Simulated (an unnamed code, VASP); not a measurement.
## LiAl2BrO6: VASP beside the unnamed code

POSCAR

```
LiAl2BrO6
1.0
    5.0056958500      0.0753719000     -0.0218980500
   -2.4375746900      4.5046973300     -0.0478902300
   -0.0307289400     -0.0953400100      7.2886938800
Li Al O Br
1 2 6 1
Direct
    0.0138820000      0.0329200000      0.9883920000
    0.3386460000      0.6966110000      0.0229430000
    0.6877200000      0.3564400000      0.0065970000
    0.9882170000      0.6365900000      0.1329660000
    0.3774630000      0.3541020000      0.1577430000
    0.6735920000      0.0296870000      0.1395800000
    0.3482540000      0.0124070000      0.8534800000
    0.6283420000      0.6693580000      0.8481950000
    0.0337780000      0.3712220000      0.8900580000
    0.9836010000      0.0337430000      0.5014020000
```

Contents of INCAR.step1:

```
SYSTEM = LiAl2BrO6
PREC     = Accurate       ! precision mode
ENCUT    = 520            ! plane-wave cutoff, eV
ISMEAR   = 0              ! smearing method
SIGMA    = 0.017          ! smearing width, eV
LREAL    = .False.        ! projectors in reciprocal space
LASPH    = .True.         ! aspherical terms in the spheres
NELM     = 100            ! most SCF steps
NBANDS   = 37             ! bands
GGA      = PE             ! functional
ALGO     = Normal         ! electronic algorithm
EDIFF    = 1E-4           ! SCF threshold, eV
LWAVE    = .True.         ! write WAVECAR
LCHARG   = .False.        ! write CHGCAR
```

The input INCAR.step2:

```
SYSTEM = LiAl2BrO6
PREC     = Accurate       ! precision mode
ENCUT    = 520            ! plane-wave cutoff, eV
EDIFF    = 1E-7           ! SCF threshold, eV
ISMEAR   = 0              ! smearing method
SIGMA    = 0.017          ! smearing width, eV
LREAL    = .False.        ! projectors in reciprocal space
LASPH    = .True.         ! aspherical terms in the spheres
NELM     = 100            ! most SCF steps
ALGO     = Normal         ! electronic algorithm
ISIF     = 2              ! what is computed and relaxed
LWAVE    = .False.        ! write WAVECAR
LCHARG   = .False.        ! write CHGCAR
METAGGA  = R2SCAN         ! meta-GGA
LMIXTAU  = .True.       
NBANDS   = 37             ! bands
ISTART   = 1
```

KPOINTS

```
regular mesh
0
Gamma
  4 4 3
  0 0 0
```

Input for the unnamed code:

```yaml
crystal:
  lattice:
    - [5.00569585, 0.0753719, -0.02189805]
    - [-2.43757469, 4.50469733, -0.04789023]
    - [-0.03072894, -0.09534001, 7.28869388]
  atoms:
    - { symbol: Li, position: [0.013882, 0.03292, 0.988392] }
    - { symbol: Al, position: [0.338646, 0.696611, 0.022943] }
    - { symbol: Al, position: [0.68772, 0.35644, 0.006597] }
    - { symbol: O, position: [0.988217, 0.63659, 0.132966] }
    - { symbol: O, position: [0.377463, 0.354102, 0.157743] }
    - { symbol: O, position: [0.673592, 0.029687, 0.13958] }
    - { symbol: O, position: [0.348254, 0.012407, 0.85348] }
    - { symbol: O, position: [0.628342, 0.669358, 0.848195] }
    - { symbol: O, position: [0.033778, 0.371222, 0.890058] }
    - { symbol: Br, position: [0.983601, 0.033743, 0.501402] }
kpoints:
  mp_grid: { grid: [4, 4, 3], shift: [0.0, 0.0, 0.0] }
magnetization:
  spin_polarized: false
scf:
  occupations: { method: gaussian, width: 0.017 }
  lower_state_search: "off"
  max_iter: 200
hamiltonian:
  pseudopotentials: { kind: paw }
  xc: r2scan
basis:
  ecutwfc: 500
  fft_grid_basis: typed
output:
  forces: true
  stress: true
  eigenvalues: true
  populations: true
  elf: true
  write_potential: true
  volumetric_format: npy
  dos:
    e_range: [-12, 8]
    de: 0.05
    projected: { site_lists: { Al: [Al], Br: [Br], Li: [Li], O: [O] } }
checkpoint:
  read: saved_state
```

The cell was built by a generator and needn't be a form met in nature.

Alike in both runs: task single point; functional r2SCAN; k mesh 4 × 4 × 3; occupations gaussian, width 0.017 eV; no spin polarisation.

|  | VASP | unnamed code |
| --- | --- | --- |
| version | VASP 6.6.1 | unnamed code |
| potentials or method | VASP PAW PBE potentials, release 64 (Li_sv, Al, O, Br) | PAW plane waves |
| plane-wave cutoff (eV) | 520 | 500 |
| valence electrons in the cell | 52 | 52 |

```tsv
	VASP	unnamed code	unnamed code less VASP
rms of the force components (eV/Å)	0.971	0.960	-0.0111
```

Atom by atom the forces differ by 0.016 eV/Å (rms over components).

Caveats: the PAW data sets were made with another functional, which shifts forces and pressure a little (VASP).
